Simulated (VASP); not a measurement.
The run has PBE GGA, VASP's PBE PAW potentials (set 64) (plane waves; VASP) settings.

VASP ran on this input.

### KPOINTS
```
Automatic mesh
0
Gamma
6 6 1
0 0 0
```

INCAR:
```
SYSTEM = NaH(100) slab
PREC = Normal; ENCUT = 400; LREAL = .FALSE.
LASPH = .TRUE.
EDIFF = 1E-5; NELM = 100; NELMIN = 4
ALGO = Normal
ISMEAR = 0; SIGMA = 0.05
GGA = PE
IBRION = 2; NSW = 50; ISIF = 2
EDIFFG = -0.03
LWAVE = .TRUE.; LCHARG = .FALSE.
DIPOL = 0.5 0.5 0.5
LDIPOL = .TRUE.; IDIPOL = 3
```

File POSCAR:
```
NaH(100) slab
1
    3.4128628243    -0.0000000000    -0.0000000000
   -0.0000000000     3.4128628243     0.0000000000
    0.0000000000     0.0000000000    29.3151566640
Na H
6 6
Direct
  0.0000000000   0.5000000000   0.2941970000
  0.5000000000   0.0000000000   0.3765180000
  0.0000000000   0.5000000000   0.4588390000
  0.5000000000   0.0000000000   0.5411610000
  0.0000000000   0.5000000000   0.6234820000
  0.5000000000   0.0000000000   0.7058030000
  0.0000000000   0.5000000000   0.3765180000
  0.5000000000   0.0000000000   0.2941970000
  0.0000000000   0.5000000000   0.5411610000
  0.5000000000   0.0000000000   0.4588390000
  0.0000000000   0.5000000000   0.7058030000
  0.5000000000   0.0000000000   0.6234820000
```

POTCAR, in this order: Na_pv H (PBE.64 set). Program: vasp_std.

What will the output report for the number of irreducible k-points (NKPTS), largest plane-wave count, number of space-group operations, FFT grid (NGX, NGY, NGZ)?

The number of irreducible k-points (NKPTS) is 10. The largest plane-wave count is 6263. The number of space-group operations is 16 and the FFT grid (NGX, NGY, NGZ) is 18 × 18 × 144.

The cell is a thin slab with vacuum, built from NaH (rock salt): (100) face.
